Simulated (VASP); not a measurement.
VASP runs on LaB$_{6}$ (space group Pm-3m) share one base input (PBE GGA, plane waves, VASP's PBE PAW potentials (set 64)) and change the settings named in each case.

File KPOINTS:
```
Regular mesh
0
G
 11 11 11
0 0 0
```

### INCAR
```
SYSTEM  =  LaB6
PREC  =  Accurate; ENCUT  =  400; LREAL  =  .FALSE.
LASPH  =  .TRUE.
EDIFF  =  1E-6; NELM  =  100; ALGO  =  Normal
LMAXMIX  =  6
ISMEAR  =  -1; SIGMA  =  0.1
GGA  =  PE
ISIF  =  2
LWAVE  =  .FALSE.; LCHARG  =  .FALSE.
```

### POSCAR
```
LaB6
1.0
  4.1820940000   0.0000000000   0.0000000000
  0.0000000000   4.1820940000   0.0000000000
  0.0000000000   0.0000000000   4.1820940000
La B
1 6
Direct
  0.0000000000   0.0000000000   0.0000000000
  0.8001200000   0.5000000000   0.5000000000
  0.1998800000   0.5000000000   0.5000000000
  0.5000000000   0.8001200000   0.5000000000
  0.5000000000   0.1998800000   0.5000000000
  0.5000000000   0.5000000000   0.8001200000
  0.5000000000   0.5000000000   0.1998800000
```

POTCAR, in this order: La B (PBE.64 set). Program: vasp_std.

```
change                                                                                                                                                                          E(σ→0) (eV/atom)  pressure (GPa)  −TS (eV)
------------------------------------------------------------------------------------------------------------------------------------------------------------------------------  ----------------  --------------  --------
base run                                                                                                                                                                                 -7.0045           -3.33   -0.0276
GGA = PS                                                                                                                                                                                 -7.3539             ___       ___
GGA_COMPAT = .FALSE., LNONCOLLINEAR = .TRUE., LSORBIT = .TRUE., MAGMOM = 0.0 0.0 0.0 0.0 0.0 0.0 0.0 0.0 0.0 0.0 0.0 0.0 0.0 0.0 0.0 0.0 0.0 0.0 0.0 0.0 0.0, program vasp_ncl           -7.0454             ___   -0.0276
KPOINTS 5×5×5 Γ-centred mesh                                                                                                                                                             -7.0017           -3.31   -0.0482
```

**Question.** Complete the blanks.

**Answer.** 
- GGA = PS, pressure (GPa): -6.21
- GGA = PS, −TS (eV): -0.0269
- GGA_COMPAT = .FALSE., LNONCOLLINEAR = .TRUE., LSORBIT = .TRUE., MAGMOM = 0.0 0.0 0.0 0.0 0.0 0.0 0.0 0.0 0.0 0.0 0.0 0.0 0.0 0.0 0.0 0.0 0.0 0.0 0.0 0.0 0.0, program vasp_ncl, pressure (GPa): -3.35

Energies of different potentials or functionals have different zeros.  At 400 eV the pressure can carry a Pulay error.

Left out are runs that ran out of time, are held back, or changed the cell or the kind of run, fixed moments of cells without a moment, rows past the twelfth, gaps on odd meshes, pressures of charged cells and columns that move by less than the noise.

The structure comes from a computed database's LaB6 entry; how it stands against other phases isn't given here. The cell was not relaxed at this level, its lattice was scaled by up to 2.5 %.
